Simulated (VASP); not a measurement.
Input:

```
CELL_PARAMETERS angstrom
      3.55439     0.00000     0.00000
     -1.77720     3.07820     0.00000
      0.00000     0.00000     5.56844
ATOMIC_POSITIONS crystal
  Cr 0.00000 0.00000 0.50000
  Cr 0.00000 0.00000 0.00000
  Se 0.66667 0.33333 0.75000
  Se 0.33333 0.66667 0.25000
```

Level of theory: LDA (Ceperley-Alder, Perdew-Zunger), VASP's LDA PAW potentials (set 64) (plane waves; VASP). Numerical set-up: 400 eV cut-off, Gaussian smearing of 0.050 eV, potentials Cr_pv Se.

The run has a spin-polarised start. Other spin orders were not tried in this run.

Problem. Give the spin-up energies of bands 10 to 23 at the high-symmetry points, in eV from the Fermi level.

Solution. 
| band | Γ | M | K | A | L | H |
|---|---|---|---|---|---|---|
| 10 | -5.20 | -5.93 | -6.54 | -5.51 | -7.67 | -6.97 |
| 11 | -5.20 | -5.49 | -6.54 | -4.27 | -4.64 | -6.21 |
| 12 | -3.13 | -5.28 | -5.22 | -4.27 | -4.64 | -6.21 |
| 13 | -2.23 | -5.12 | -5.22 | -4.27 | -4.58 | -4.66 |
| 14 | -2.23 | -4.01 | -4.58 | -4.27 | -4.58 | -4.66 |
| 15 | -1.94 | -3.30 | -1.91 | -1.65 | -2.08 | -1.62 |
| 16 | -1.94 | -1.23 | -1.25 | -1.65 | -2.08 | -1.62 |
| 17 | -1.71 | -1.12 | -1.25 | -1.65 | -0.96 | -1.20 |
| 18 | -1.71 | -1.01 | -0.92 | -1.65 | -0.96 | -1.20 |
| 19 | -1.22 | -1.01 | -0.92 | -1.03 | -0.71 | -0.41 |
| 20 | -0.58 | -0.60 | -0.52 | -1.03 | -0.71 | -0.41 |
| 21 | -0.58 | -0.28 | 0.26 | 1.48 | 0.57 | -0.41 |
| 22 | 0.97 | 0.42 | 0.26 | 1.48 | 0.57 | -0.41 |
| 23 | 2.85 | 2.01 | 0.86 | 1.48 | 1.54 | 2.53 |

Problem. Give the spin-down energies of bands 10 to 23 at the high-symmetry points, in eV from the Fermi level.

Solution. 
```csv
band,Γ,M,K,A,L,H
10,-4.57,-5.74,-6.17,-5.13,-7.37,-6.68
11,-4.57,-5.05,-6.17,-3.63,-4.17,-5.90
12,-1.75,-4.92,-4.81,-3.63,-4.17,-5.90
13,-1.60,-4.49,-4.81,-3.63,-4.09,-4.08
14,-1.60,-3.82,-4.37,-3.63,-4.09,-4.08
15,-1.13,-2.03,-0.38,0.09,-0.67,0.08
16,-0.62,0.42,0.52,0.09,-0.67,0.08
17,-0.62,0.67,0.52,0.09,1.04,0.43
18,-0.31,0.75,0.86,0.09,1.04,0.43
19,-0.31,0.88,0.86,0.24,1.14,1.30
20,1.31,1.48,1.03,0.24,1.14,1.30
21,1.31,1.60,1.96,2.59,1.90,1.48
22,2.85,2.01,1.96,2.59,1.90,1.48
23,3.09,3.60,2.33,2.59,2.90,3.75
```

It has no gap at this level: it comes out as a metal or semimetal.

The structure comes from a computed database's CrSe entry (P6_3/mmc); how it stands against other phases isn't given here. It was relaxed first, which changed the volume by -20 %. The run ended ferromagnetic with 4.88 μB per cell of two Cr, well below high-spin Cr(II) with its four unpaired electrons per atom. The bands are therefore those of a contracted, reduced-moment state, and a high-spin or antiferromagnetic state would have different ones.
